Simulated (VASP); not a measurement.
Level of theory: PBE GGA, VASP's PBE PAW potentials (set 64) (plane waves; VASP).

VASP ran on this input.

POSCAR:
```
GaAs
1
    0.0000000000     2.8237500000     2.7491550000
    2.8839730000     0.0000000000     2.7491550000
    2.8839730000     2.8237500000     0.0000000000
Ga As
1 1
Direct
  0.0000000000   0.0000000000   0.0000000000
  0.2420520000   0.2579480000   0.2579480000
```

### INCAR
```
ALGO=Normal
EDIFF=1E-6
ENCUT=400
GGA=PE
ISIF=2
ISMEAR=0
LASPH=.TRUE.
LCHARG=.FALSE.
LMAXMIX=4
LREAL=.FALSE.
LWAVE=.FALSE.
NELM=100
PREC=Accurate
SIGMA=0.05
SYSTEM=GaAs
```

File KPOINTS:
```
Automatic mesh
0
Gamma
7 7 7
0 0 0
```

POTCAR, in this order: Ga_d As (PBE.64 set). Program: vasp_std.

The resulting files:

**OSZICAR**
```
       N       E                     dE             d eps       ncg     rms          rms(c)
DAV:   1     0.737428824963E+02    0.73743E+02   -0.82005E+03  2616   0.166E+03
DAV:   2    -0.286036089080E+01   -0.76603E+02   -0.74054E+02  2860   0.294E+02
DAV:   3    -0.829037588426E+01   -0.54300E+01   -0.54002E+01  3173   0.703E+01
DAV:   4    -0.837402152005E+01   -0.83646E-01   -0.83616E-01  3026   0.981E+00
DAV:   5    -0.837547200075E+01   -0.14505E-02   -0.14504E-02  3159   0.111E+00    0.295E+00
DAV:   6    -0.822977818554E+01    0.14569E+00   -0.26300E-01  3949   0.982E+00    0.178E+00
DAV:   7    -0.820959140351E+01    0.20187E-01   -0.76486E-02  3404   0.227E+00    0.569E-01
DAV:   8    -0.821030517027E+01   -0.71377E-03   -0.10895E-02  3045   0.146E+00    0.108E-01
DAV:   9    -0.821069451137E+01   -0.38934E-03   -0.10980E-03  3101   0.452E-01    0.525E-02
DAV:  10    -0.821075836711E+01   -0.63856E-04   -0.83201E-05  3266   0.109E-01    0.285E-02
DAV:  11    -0.821080879885E+01   -0.50432E-04   -0.77612E-05  2800   0.763E-02    0.327E-03
DAV:  12    -0.821080914191E+01   -0.34306E-06   -0.12956E-06  2376   0.192E-02
   1 F= -.82108091E+01 E0= -.82108091E+01  d E =-.463126E-09
```

File OUTCAR:
```
------------------------ aborting loop because EDIFF is reached ----------------------------------------
  FORCE on cell =-STRESS in cart. coord.  units (eV):
  Direction    XX          YY          ZZ          XY          YZ          ZX
  --------------------------------------------------------------------------------------
  Total        0.7020151      1.1275239      1.5068826      0.0000000     -0.3722275      0.0000000
  in kB       25.1194664     40.3449964     53.9191872      0.0000000    -13.3190246      0.0000000
  external PRESSURE =      39.7945500 kB  Pullay stress =       0.0000000 kB
  volume of cell :       44.78
      direct lattice vectors                 reciprocal lattice vectors
     0.000000000  2.823750000  2.749155000    -0.173371942  0.177069500  0.181874067
     2.883973000  0.000000000  2.749155000     0.173371942 -0.177069500  0.181874067
     2.883973000  2.823750000  0.000000000     0.173371942  0.177069500 -0.181874067
  FREE ENERGIE OF THE ION-ELECTRON SYSTEM (eV)
  ---------------------------------------------------
  free  energy   TOTEN  =        -8.2108091419 eV

  energy  without entropy=       -8.2108091414  energy(sigma->0) =       -8.21080914
```
(Selected blocks of OUTCAR.)

The compound is GaAs in the zinc blende structure. The cell was not relaxed at this level, atoms are displaced from their ideal sites.
